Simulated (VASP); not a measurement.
Computed with PBE GGA, VASP's PBE PAW potentials (set 64) (plane waves; VASP 6.6.1).

VASP ran on this input.

### INCAR
```
SYSTEM = MnSb
PREC = Accurate
ENCUT = 400
EDIFF = 1E-6
NELM = 100
ALGO = Normal
LREAL = .FALSE.
LASPH = .TRUE.
ISMEAR = 1
SIGMA = 0.1
GGA = PE
LMAXMIX = 4
ISPIN = 2
MAGMOM = 3.6 3.6 0.0 0.0
LORBIT = 10
LWAVE = .FALSE.
LCHARG = .FALSE.
ISIF = 2
```

File KPOINTS:
```
Automatic mesh
0
Gamma
7 7 4
0 0 0
```

### POSCAR
```
MnSb
1.0
  2.0650000000  -3.5766850000   0.0000000000
  2.0650000000   3.5766850000   0.0000000000
  0.0000000000   0.0000000000   5.7900000000
Mn Sb
2 2
direct
  0.0000000000   0.0000000000   0.5000000000
  0.0000000000   0.0000000000   0.0000000000
  0.3333330000   0.6666670000   0.2500000000
  0.6666670000   0.3333330000   0.7500000000
```

POTCAR, in this order: Mn_pv Sb (PBE.64 set). Program: vasp_std.

Output

**OSZICAR**
```
       N       E                     dE             d eps       ncg     rms          rms(c)
DAV:   1     0.270040306237E+03    0.27004E+03   -0.16885E+04  2920   0.114E+03
DAV:   2    -0.135885262543E+02   -0.28363E+03   -0.27315E+03  2598   0.341E+02
DAV:   3    -0.278752578258E+02   -0.14287E+02   -0.13920E+02  2912   0.848E+01
DAV:   4    -0.281784023789E+02   -0.30314E+00   -0.30169E+00  2864   0.120E+01
DAV:   5    -0.281843689875E+02   -0.59666E-02   -0.59648E-02  2790   0.195E+00    0.145E+01
DAV:   6    -0.295696850033E+02   -0.13853E+01   -0.31641E+01  2676   0.550E+01    0.208E+01
DAV:   7    -0.262169971029E+02    0.33527E+01   -0.13058E+01  2588   0.389E+01    0.612E+00
DAV:   8    -0.263414464434E+02   -0.12445E+00   -0.73628E-01  2628   0.473E+00    0.273E+00
DAV:   9    -0.263276699145E+02    0.13777E-01   -0.17660E-01  2678   0.346E+00    0.124E+00
DAV:  10    -0.263313408106E+02   -0.36709E-02   -0.15887E-02  2676   0.903E-01    0.746E-01
DAV:  11    -0.263324956170E+02   -0.11548E-02   -0.21602E-03  2804   0.404E-01    0.369E-01
DAV:  12    -0.263329912137E+02   -0.49560E-03   -0.13350E-03  2826   0.308E-01    0.132E-01
DAV:  13    -0.263330504412E+02   -0.59228E-04   -0.14442E-04  2710   0.800E-02    0.908E-02
DAV:  14    -0.263330596817E+02   -0.92405E-05   -0.63381E-05  2604   0.546E-02    0.393E-02
DAV:  15    -0.263330635820E+02   -0.39003E-05   -0.41933E-06  2572   0.180E-02    0.160E-02
DAV:  16    -0.263330630536E+02    0.52848E-06   -0.99237E-07  1492   0.607E-03
   1 F= -.26333063E+02 E0= -.26332685E+02  d E =-.113514E-02  mag=     6.5796
```

File OUTCAR:
```
------------------------ aborting loop because EDIFF is reached ----------------------------------------
  FORCE on cell =-STRESS in cart. coord.  units (eV):
  Direction    XX          YY          ZZ          XY          YZ          ZX
  --------------------------------------------------------------------------------------
  Total       -1.6377734     -1.6377735     -2.6097330     -0.0000000      0.0000000      0.0000000
  in kB      -30.6799813    -30.6799827    -48.8874459     -0.0000000      0.0000000      0.0000000
  external PRESSURE =     -36.7491366 kB  Pullay stress =       0.0000000 kB
  volume of cell :       85.53
      direct lattice vectors                 reciprocal lattice vectors
     2.065000000 -3.576685000  0.000000000     0.242130751 -0.139794251  0.000000000
     2.065000000  3.576685000  0.000000000     0.242130751  0.139794251  0.000000000
     0.000000000  0.000000000  5.790000000     0.000000000  0.000000000  0.172711572
 POSITION                                       TOTAL-FORCE (eV/Angst)
 -----------------------------------------------------------------------------------
      0.00000      0.00000      2.89500        -0.000000      0.000000     -0.000000
      0.00000      0.00000      0.00000        -0.000000      0.000000     -0.000000
      2.06500      1.19223      1.44750         0.000000      0.000000      0.000000
      2.06500     -1.19223      4.34250        -0.000000     -0.000000     -0.000000
 -----------------------------------------------------------------------------------
    total drift:                                0.000000      0.000000      0.000000
  FREE ENERGIE OF THE ION-ELECTRON SYSTEM (eV)
  ---------------------------------------------------
  free  energy   TOTEN  =       -26.3330630536 eV

  energy  without entropy=      -26.3319279170  energy(sigma->0) =      -26.33268467

 total charge

# of ion       s       p       d       tot
------------------------------------------
    1        0.274   6.210   5.040  11.523
    2        0.274   6.210   5.040  11.523
    3        1.140   1.267   0.042   2.449
    4        1.140   1.267   0.042   2.449
--------------------------------------------------
tot          2.826  14.954  10.164  27.944

 magnetization (x)

# of ion       s       p       d       tot
------------------------------------------
    1        0.037   0.025   3.288   3.350
    2        0.037   0.025   3.288   3.350
    3        0.009  -0.146   0.006  -0.131
    4        0.009  -0.146   0.006  -0.131
--------------------------------------------------
tot          0.093  -0.242   6.586   6.437
```
(Selected blocks of OUTCAR.)

### OUTCAR
```
 val. band max:        7.7512367405   @ k =   0.0000   0.0000   0.0000

 cond. band min:       7.7758517437   @ k =   0.2857   0.1429   0.2500


 Fermi energy:         7.7716528372

 spin component 1

 k-point     1 :       0.0000    0.0000    0.0000
  band No.  band energies     occupation
      1     -42.1708      1.00000
      2     -42.1708      1.00000
      3     -42.1633      1.00000
      4     -42.1633      1.00000
      5     -41.9222      1.00000
      6     -41.8445      1.00000
      7      -3.8242      1.00000
      8      -0.8408      1.00000
      9       2.0998      1.00000
     10       3.8961      1.00000
     11       3.8961      1.00000
     12       4.5573      1.00000
     13       4.8544      1.00000
     14       4.8544      1.00000
     15       5.1413      1.00000
     16       5.1413      1.00000
     17       5.8945      1.00000
     18       5.8945      1.00000
     19       7.2514      1.00000
     20       8.2824     -0.00000
     21       8.2825     -0.00000
     22      10.0732      0.00000
     23      10.0732      0.00000
     24      10.3643      0.00000
     25      10.8283      0.00000
     26      12.1792      0.00000

 k-point     2 :       0.1429    0.0000    0.0000
  band No.  band energies     occupation
      1     -42.1712      1.00000
      2     -42.1712      1.00000
      3     -42.1639      1.00000
      4     -42.1637      1.00000
      5     -41.9221      1.00000
      6     -41.8446      1.00000
      7      -3.6073      1.00000
      8      -0.8381      1.00000
      9       2.3548      1.00000
     10       3.9009      1.00000
     11       3.9578      1.00000
     12       4.4793      1.00000
     13       4.7473      1.00000
     14       4.7918      1.00000
     15       5.0206      1.00000
     16       5.1914      1.00000
     17       5.8549      1.00000
     18       5.8928      1.00000
     19       6.9184      1.00000
     20       7.1923      1.00000
...
```

The moments were started parallel, and other spin orders were not tried in this run. Unless said otherwise, spin-orbit coupling is left out, though it shifts the bands of the heavy elements here.

The compound is MnSb in the NiAs type structure. The cell was not relaxed at this level.
